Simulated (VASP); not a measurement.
# NiPtS2 (Cmcm) in VASP: single point with PBE

Aim: the single point of NiPtS2 with PBE.

Program: VASP 6.6.1. These are calculated values, not measurements. Logs are shortened: lines on timing, memory, paths and dates and some standing lists are left out, and cuts for length are marked.

### Step 1. Starting point

Symmetry: Cmcm, No. 63, orthorhombic system. The conventional cell has a = 5.887 Å, b = 9.434 Å, c = 4.881 Å, α = 90.00°, β = 90.00°, γ = 90.00°. S (site symmetry m) is surrounded by 2 Ni at 2.06 Å. Around Pt (site symmetry m2m) lie 8 S at 2.66 to 2.94 Å. Around Ni (site symmetry 2/m) lie 4 S at 2.06 Å.

The cell was built by a generator and needn't be a form met in nature.

### Step 2. Single point, PBE

The input, INCAR:

```
ALGO = Fast
EDIFF = 1E-6
ENCUT = 520
GGA = PE
ISIF = 2
ISMEAR = 1
LASPH = T
LCHARG = T
LELF = T
LREAL = F
LVHAR = T
LWAVE = F
NBANDS = 42
NELM = 100
PREC = Accurate
SIGMA = 0.0334
```

The input, KPOINTS:

```
k-points
0
Gamma
  5 5 5
```

The input, POSCAR:

```
NiPtS2
1.0
    2.9435474100      4.7168617000      0.0000000000
    2.9435474100     -4.7168617000      0.0000000000
    0.0000000000      0.0000000000     -4.8811047000
S Pt Ni
4 2 2
Direct
    0.3300000000      0.1700000000      0.7500000000
    0.6700000000      0.8300000000      0.2500000000
    0.1700000000      0.3300000000      0.2500000000
    0.8300000000      0.6700000000      0.7500000000
    0.3450000000      0.6550000000      0.7500000000
    0.6550000000      0.3450000000      0.2500000000
    0.0000000000      0.0000000000      0.0000000000
    0.0000000000      0.0000000000      0.5000000000
```

Potentials or basis: VASP PAW PBE potentials, release 64 (S, Pt, Ni).

Run with:

```console
> cat potpaw_PBE.64/S/POTCAR potpaw_PBE.64/Pt/POTCAR potpaw_PBE.64/Ni/POTCAR > POTCAR
> mpirun -np 1 vasp_std > vasp.out
```

OUTCAR:

```text
EDIFF = 1E-6
   ENCUT = 520
   GGA = PE
   ISIF = 2
   ISMEAR = 1
   LASPH = T
   LREAL = F
   NELM = 100
   PREC = Accurate

 ion  position               nearest neighbor table
   1  0.330  0.170  0.750-   7 2.06   8 2.06   5 2.66   5 2.90   6 2.94   6 2.94
   2  0.670  0.830  0.250-   7 2.06   8 2.06   6 2.66   6 2.90   5 2.94   5 2.94
   3  0.170  0.330  0.250-   7 2.06   8 2.06   6 2.66   6 2.90   5 2.94   5 2.94
   4  0.830  0.670  0.750-   7 2.06   8 2.06   5 2.66   5 2.90   6 2.94   6 2.94
   5  0.345  0.655  0.750-   1 2.66   4 2.66   1 2.90   4 2.90   2 2.94   2 2.94   3 2.94   3 2.94

   6  0.655  0.345  0.250-   2 2.66   3 2.66   3 2.90   2 2.90   4 2.94   1 2.94   4 2.94   1 2.94

   7  0.000  0.000  0.000-   1 2.06   2 2.06   3 2.06   4 2.06   8 2.44   8 2.44
   8  0.000  0.000  0.500-   1 2.06   2 2.06   3 2.06   4 2.06   7 2.44   7 2.44

  LATTYP: Found a base centered orthorhombic cell.
 ALAT       =     5.8870948200
 B/A-ratio  =     1.6024412190
 C/A-ratio  =     0.8291194297

  Lattice vectors:

 A1 = (   2.9435474100,   4.7168617000,   0.0000000000)
 A2 = (   2.9435474100,  -4.7168617000,   0.0000000000)
 A3 = (   0.0000000000,   0.0000000000,  -4.8811047000)

Analysis of symmetry for initial positions (statically):
=====================================================================
 Subroutine PRICEL returns:
 Original cell was already a primitive cell.

 Routine SETGRP: Setting up the symmetry group for a
 base centered orthorhombic supercell.

 Subroutine GETGRP returns: Found  8 space group operations
 (whereof  4 operations were pure point group operations)
 out of a pool of  8 trial point group operations.

The static configuration has the point symmetry C_2h.
 The point group associated with its full space group is D_2h.

Analysis of symmetry for dynamics (positions and initial velocities):
=====================================================================
 Subroutine PRICEL returns:
 Original cell was already a primitive cell.

 Routine SETGRP: Setting up the symmetry group for a
 base centered orthorhombic supercell.

 Subroutine GETGRP returns: Found  8 space group operations
 (whereof  4 operations were pure point group operations)
 out of a pool of  8 trial point group operations.

The dynamic configuration has the point symmetry C_2h.
 The point group associated with its full space group is D_2h.

 Subroutine INISYM returns: Found  8 space group operations
 (whereof  4 operations are pure point group operations),
 and found     1 'primitive' translations

----------------------------------------------------------------------------------------

                                     Primitive cell

  volume of cell :     135.5415

  direct lattice vectors                    reciprocal lattice vectors
     2.943547410  4.716861700  0.000000000     0.169863070  0.106002684  0.000000000
     2.943547410 -4.716861700  0.000000000     0.169863070 -0.106002684  0.000000000
     0.000000000  0.000000000 -4.881104700     0.000000000  0.000000000 -0.204871655

  length of vectors
     5.559969033  5.559969033  4.881104700     0.200224952  0.200224952  0.204871655

  position of ions in fractional coordinates (direct lattice)
     0.330000000  0.170000000  0.750000000
     0.670000000  0.830000000  0.250000000
     0.170000000  0.330000000  0.250000000
     0.830000000  0.670000000  0.750000000
     0.345000000  0.655000000  0.750000000
     0.655000000  0.345000000  0.250000000
     0.000000000  0.000000000  0.000000000
     0.000000000  0.000000000  0.500000000

  ion indices of the primitive-cell ions
   primitive index   ion index
                 1           1
                 2           2
                 3           3
                 4           4
                 5           5
                 6           6
                 7           7
                 8           8

----------------------------------------------------------------------------------------

 KPOINTS: k-points

Automatic generation of k-mesh.
 Grid dimensions read from file:
 generate k-points for:    5    5    5

 Generating k-lattice:

  Cartesian coordinates                     Fractional coordinates (reciprocal lattice)
     0.033972614  0.021200537  0.000000000     0.200000000  0.000000000  0.000000000
     0.033972614 -0.021200537  0.000000000     0.000000000  0.200000000  0.000000000
     0.000000000  0.000000000 -0.040974331     0.000000000  0.000000000  0.200000000

  Length of vectors
     0.040044990  0.040044990  0.040974331

  Shift w.r.t. Gamma in fractional coordinates (k-lattice)
     0.000000000  0.000000000  0.000000000

 Subroutine IBZKPT returns following result:
 ===========================================

 Found     27 irreducible k-points:

 Following reciprocal coordinates:
            Coordinates               Weight
  0.000000  0.000000  0.000000      1.000000
  0.200000  0.000000  0.000000      4.000000
  0.400000  0.000000  0.000000      4.000000
  0.200000  0.200000  0.000000      2.000000
  0.400000  0.200000  0.000000      4.000000
 -0.400000  0.200000  0.000000      4.000000
[... 16 lines left out ...]
  0.400000  0.200000  0.400000      8.000000
 -0.400000  0.200000  0.400000      8.000000
 [... further k-points ...]
   k-points           NKPTS =     27   k-points in BZ     NKDIM =     27   number of bands    NBANDS=     42
   number of dos      NEDOS =    301   number of ions     NIONS =      8
   total plane-waves  NPLWV =  63504
   dimension x,y,z NGX =    42 NGY =   42 NGZ =   36
   dimension x,y,z NGXF=    84 NGYF=   84 NGZF=   72
   ions per type =               4   2   2
   NGX,Y,Z   is equivalent  to a cutoff of  12.56, 12.56, 12.26 a.u.
   NGXF,Y,Z  is equivalent  to a cutoff of  25.12, 25.12, 24.52 a.u.
 SYSTEM =  unknown system
   PREC   = accura    normal or accurate (medium, high low for compatibility)
   ISTART =      0    job   : 0-new  1-cont  2-samecut
   ICHARG =      2    charge: 1-file 2-atom 10-const
   ISPIN  =      1    spin polarized calculation?
   LNONCOLLINEAR =      F non collinear calculations
   LSORBIT =      F    spin-orbit coupling
   LASPH  =      T    aspherical Exc in radial PAW
   ENCUT  =  520.0 eV  38.22 Ry    6.18 a.u.  10.34 10.34  9.08*2*pi/ulx,y,z
   NELM   =    100;   NELMIN=  2; NELMDL= -5     # of ELM steps
   EDIFF  = 0.1E-05   stopping-criterion for ELM
   LREAL  =      F    real-space projection
   EDIFFG = 0.1E-04   stopping-criterion for IOM
   NSW    =      0    number of steps for IOM
   IBRION =     -1    ionic relax: 0-MD 1-quasi-New 2-CG
   NFREE  =      0    steps in history (QN), initial steepest desc. (CG)
   ISIF   =      2    stress and relaxation
   ISYM   =      2    0-nonsym 1-usesym 2-fastsym
   POTIM  = 0.5000    time-step for ionic-motion
   TEBEG  =    0.0;   TEEND  =   0.0 temperature during run
   PSTRESS=    0.0 pullay stress
   NELECT =      64.0000    total number of electrons
   NUPDOWN=      -1.0000    fix difference up-down
   EMIN   =  10.00;   EMAX   =-10.00  energy-range for DOS
   EFERMI =   0.00;   METHOD = LEGACY
   ISMEAR =     1;   SIGMA  =   0.03  broadening in eV -4-tet -1-fermi 0-gaus
   EFERMI_NEDOS =   21; number of points for ismear=-14 and -15
   IALGO  =     68    algorithm
   IMIX   =      4    mixing-type and parameters
     AMIX     =   0.40;   BMIX     =  1.00
     AMIX_MAG =   1.60;   BMIX_MAG =  1.00
  volume/ion in A,a.u.               =      16.94       114.33
  Fermi-wavevector in a.u.,A,eV,Ry     =   1.274806  2.409034 22.111236  1.625130
  Thomas-Fermi vector in A             =   2.407553
   LORBIT       =      0    0 simple, 1 ext, 2 COOP (PROOUT), +10 PAW based schemes
   GGA     = PE    functional components
   LHFCALC =     F    Hartree Fock is set to
   AEXX    =    0.0000 exact exchange contribution
   IVDW    =     0    specifies the selected vdW correction
   LEPSILON=     F    determine dielectric tensor
   LRPA    =     F    only Hartree local field effects (RPA)
 non-spin polarized calculation
 RMM-DIIS sequential band-by-band and
 Methfessel and Paxton  Order N= 1 SIGMA  =   0.03
  energy-cutoff  :      520.00
  volume of cell :      135.54
 maximum number of plane-waves:      3666
 NGX is ok and might be reduce to    42
   NGX = 21   NGY = 21   NGZ = 19

 number of electron      64.0000001 magnetization

 Free energy of the ion-electron system (eV)
  ---------------------------------------------------
  ext. energy  EPLUGINS =         0.00000000
  ---------------------------------------------------
  free energy    TOTEN  =       -35.83418068 eV

  energy without entropy =      -35.83401784  energy(sigma->0) =      -35.83412640

 E-fermi :   6.7141     XC(G=0): -10.9391

 val. band max:        6.7076745840   @ k =   0.0000   0.0000   0.4000
 cond. band min:       6.7168154430   @ k =   0.2000   0.2000   0.0000
 fundamental gap:      0.0091408591
 Fermi energy:         6.7141000356

 k-point     1 :       0.0000    0.0000    0.0000
  band No.  band energies     occupation
      1      -8.9738      2.00000
      2      -6.9178      2.00000
      3      -6.6375      2.00000
      4      -5.9324      2.00000
      5      -1.1473      2.00000
      6      -0.3709      2.00000
[... 34 lines left out ...]
     41      12.9254      0.00000
     42      13.3613      0.00000

 k-point     2 :       0.2000    0.0000    0.0000
  band No.  band energies     occupation
      1      -8.8415      2.00000
      2      -7.1421      2.00000
      3      -6.5777      2.00000
      4      -5.9996      2.00000
      5      -0.7646      2.00000
      6      -0.3017      2.00000
[... 979 lines left out ...]
     41      12.8918      0.00000
     42      13.2550      0.00000

 k-point    24 :      -0.4000    0.2000    0.4000
  band No.  band energies     occupation
      1      -8.1003      2.00000
      2      -7.4524      2.00000
      3      -6.7903      2.00000
      4      -6.4156      2.00000
      5      -0.3685      2.00000
      6      -0.2168      2.00000
[... 34 lines left out ...]
     41      12.9278      0.00000
     42      13.1146      0.00000

 [... further k-points ...]

------------------------ aborting loop because EDIFF is reached ----------------------------------------

  FORCE on cell =-STRESS in cart. coord.  units (eV):
  Direction    XX          YY          ZZ          XY          YZ          ZX
  --------------------------------------------------------------------------------------
  -------------------------------------------------------------------------------------
  Total       16.4798823     -7.8082794     14.3221943      0.0000000      0.0000000      0.0000000
  in kB      194.8015420    -92.2982846    169.2964486      0.0000000      0.0000000      0.0000000
  external PRESSURE =      90.5999020 kB  Pullay stress =       0.0000000 kB

 VOLUME and BASIS-vectors are now :
 -----------------------------------------------------------------------------
  energy-cutoff  :      520.00
  volume of cell :      135.54
      direct lattice vectors                 reciprocal lattice vectors
     2.943547410  4.716861700  0.000000000     0.169863070  0.106002684  0.000000000
     2.943547410 -4.716861700  0.000000000     0.169863070 -0.106002684  0.000000000
     0.000000000  0.000000000 -4.881104700     0.000000000  0.000000000 -0.204871655

 POSITION                                       TOTAL-FORCE (eV/Angst)
 -----------------------------------------------------------------------------------
      1.47177      0.75470     -3.66083         2.628395      1.808805     -0.000000
      4.41532     -0.75470     -1.22028        -2.628395     -1.808805      0.000000
      1.47177     -0.75470     -1.22028         2.628395     -1.808805      0.000000
      4.41532      0.75470     -3.66083        -2.628395      1.808805     -0.000000
      2.94355     -1.46223     -3.66083         0.000000      0.393795     -0.000000
      2.94355      1.46223     -1.22028         0.000000     -0.393795      0.000000
      0.00000      0.00000      0.00000         0.000000     -0.000000     -0.000000
      0.00000      0.00000     -2.44055         0.000000     -0.000000     -0.000000
 -----------------------------------------------------------------------------------
    total drift:                                0.000000      0.000000      0.000000

  FREE ENERGIE OF THE ION-ELECTRON SYSTEM (eV)
  ---------------------------------------------------
  free  energy   TOTEN  =       -35.8341806834 eV

  energy  without entropy=      -35.8340178428  energy(sigma->0) =      -35.83412640
```

Wall time 2.8 min (1 thread of Intel Xeon Platinum 8488C (Sapphire Rapids), shared host); peak memory 0.32 GiB.

What came out:

```yaml
Free_energy: -35.8342 eV
Pressure: 9.1 GPa
Largest_force: 3.191 eV/Å
Band_gap_on_the_k_mesh: none (metal or under the smearing width)
```

Forces in eV/Å, atoms in the order of the input:
```
S    2.628  1.809  0.000
S   -2.628 -1.809  0.000
S    2.628 -1.809  0.000
S   -2.628  1.809  0.000
Pt   0.000  0.394  0.000
Pt   0.000 -0.394  0.000
Ni   0.000  0.000  0.000
Ni   0.000  0.000  0.000
```

Caveat: the run has no spin polarisation; forces of over 1 eV/Å show positions far from the minimum, so gaps and moduli don't describe the material at rest.
